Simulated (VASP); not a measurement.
All values below come from PBEsol GGA, VASP's PBE PAW potentials (set 64) (plane waves; VASP). For the alloy's cell: Run with 400 eV cut-off, 8×8×2 Γ-centred mesh, tetrahedra with Blöchl corrections, potentials Si Ge_d.

```json
[
 {"end member": "Ge (diamond)", "E (eV/atom)": "-4.9367", "V (Å³/atom)": "22.71", "gap (eV)": "0.00"},
 {"end member": "Si (diamond)", "E (eV/atom)": "-5.7459", "V (Å³/atom)": "20.08", "gap (eV)": "0.46"}
]
```

An ordered cell with a fraction 0.25 of the second end member relaxes to

```
CELL_PARAMETERS angstrom
      0.00000     2.80207     2.80207
      2.80207     0.00000     2.80207
     11.19172    11.19172     0.01657
ATOMIC_POSITIONS crystal
  Si 0.99583 0.99583 0.00312
  Si 0.25417 0.25417 0.05938
  Ge 0.00626 0.00626 0.24531
  Ge 0.25350 0.25350 0.30987
  Ge 0.00105 0.00105 0.49921
  Ge 0.24895 0.24895 0.56329
  Ge 0.99650 0.99650 0.75263
  Ge 0.24374 0.24374 0.81719
```

### Question
Estimate the mixing energy, the deviation from a linear volume and the gap.

### Answer
Its energy is -5.1242 eV/atom, so the mixing energy is 15 meV/atom. The volume of 21.95 Å³/atom lies -0.5 % from the linear mean. The cell is gapped, 0.23 eV.
